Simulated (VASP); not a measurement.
All values below come from AM05 GGA, VASP's PBE PAW potentials (set 64) (plane waves; VASP).

The input files of a VASP run:

**KPOINTS**
```
Automatic mesh
0
Gamma
16 16 16
0 0 0
```

POSCAR:
```
TaC
1
    0.0000000000     2.2176953758     2.2176953758
    2.2176953758     0.0000000000     2.2176953758
    2.2176953758     2.2176953758    -0.0000000000
Ta C
1 1
Direct
  0.0000000000   0.0000000000   0.0000000000
  0.5000000000   0.5000000000   0.5000000000
```

**INCAR**
```
SYSTEM = TaC
PREC = Accurate
ENCUT = 520
EDIFF = 1E-7
NELM = 100
ALGO = Normal
LREAL = .FALSE.
LASPH = .TRUE.
ISMEAR = -5
GGA = AM
LMAXMIX = 6
LWAVE = .FALSE.
LCHARG = .TRUE.
LORBIT = 11
NEDOS = 601
ISIF = 2
```

POTCAR, in this order: Ta_pv C (PBE.64 set). Program: vasp_std.

The run wrote:

File OSZICAR:
```
       N       E                     dE             d eps       ncg     rms          rms(c)
DAV:   1     0.772589978827E+02    0.77259E+02   -0.83014E+03  3190   0.134E+03
DAV:   2    -0.230543619102E+02   -0.10031E+03   -0.96527E+02  3688   0.320E+02
DAV:   3    -0.261897217718E+02   -0.31354E+01   -0.30575E+01  4070   0.506E+01
DAV:   4    -0.262376890910E+02   -0.47967E-01   -0.47654E-01  3690   0.564E+00
DAV:   5    -0.262384046818E+02   -0.71559E-03   -0.71656E-03  4093   0.571E-01    0.259E+01
DAV:   6    -0.231888345349E+02    0.30496E+01   -0.13741E+01  3489   0.300E+01    0.103E+01
DAV:   7    -0.231265778007E+02    0.62257E-01   -0.28182E-01  3517   0.490E+00    0.601E+00
DAV:   8    -0.230972111329E+02    0.29367E-01   -0.63498E-02  3427   0.233E+00    0.328E-01
DAV:   9    -0.230961977964E+02    0.10133E-02   -0.77720E-03  3664   0.592E-01    0.168E-01
DAV:  10    -0.230960115879E+02    0.18621E-03   -0.12136E-03  3590   0.342E-01    0.267E-02
DAV:  11    -0.230959982693E+02    0.13319E-04   -0.44276E-05  3710   0.747E-02    0.168E-02
DAV:  12    -0.230959967414E+02    0.15279E-05   -0.39279E-06  3812   0.209E-02    0.548E-03
DAV:  13    -0.230959968888E+02   -0.14742E-06   -0.15774E-07  2625   0.499E-03    0.722E-04
DAV:  14    -0.230959969122E+02   -0.23347E-07   -0.13754E-08  1757   0.122E-03
   1 F= -.23095997E+02 E0= -.23095997E+02  d E =0.000000E+00
```

**OUTCAR**
```
------------------------ aborting loop because EDIFF is reached ----------------------------------------
  FORCE on cell =-STRESS in cart. coord.  units (eV):
  Direction    XX          YY          ZZ          XY          YZ          ZX
  --------------------------------------------------------------------------------------
  Total       -0.0078840     -0.0078840     -0.0078840      0.0000000      0.0000000      0.0000000
  in kB       -0.5790577     -0.5790577     -0.5790577      0.0000000      0.0000000      0.0000000
  external PRESSURE =      -0.5790577 kB  Pullay stress =       0.0000000 kB
  volume of cell :       21.81
      direct lattice vectors                 reciprocal lattice vectors
     0.000000000  2.217695376  2.217695376    -0.225459279  0.225459279  0.225459279
     2.217695376  0.000000000  2.217695376     0.225459279 -0.225459279  0.225459279
     2.217695376  2.217695376  0.000000000     0.225459279  0.225459279 -0.225459279
  FREE ENERGIE OF THE ION-ELECTRON SYSTEM (eV)
  ---------------------------------------------------
  free  energy   TOTEN  =       -23.0959969122 eV

  energy  without entropy=      -23.0959969122  energy(sigma->0) =      -23.09599691

 total charge

# of ion       s       p       d       tot
------------------------------------------
    1        0.305   6.284   2.419   9.009
    2        0.859   1.578   0.000   2.437
--------------------------------------------------
tot          1.165   7.862   2.419  11.446
```
(Selected blocks of OUTCAR.)

For a metal the tetrahedron method with Blöchl corrections gives inexact stress and forces.

The compound is TaC in the rock salt structure. It was relaxed first. The electron count is odd and the run is not spin-polarised, which forces a metal.
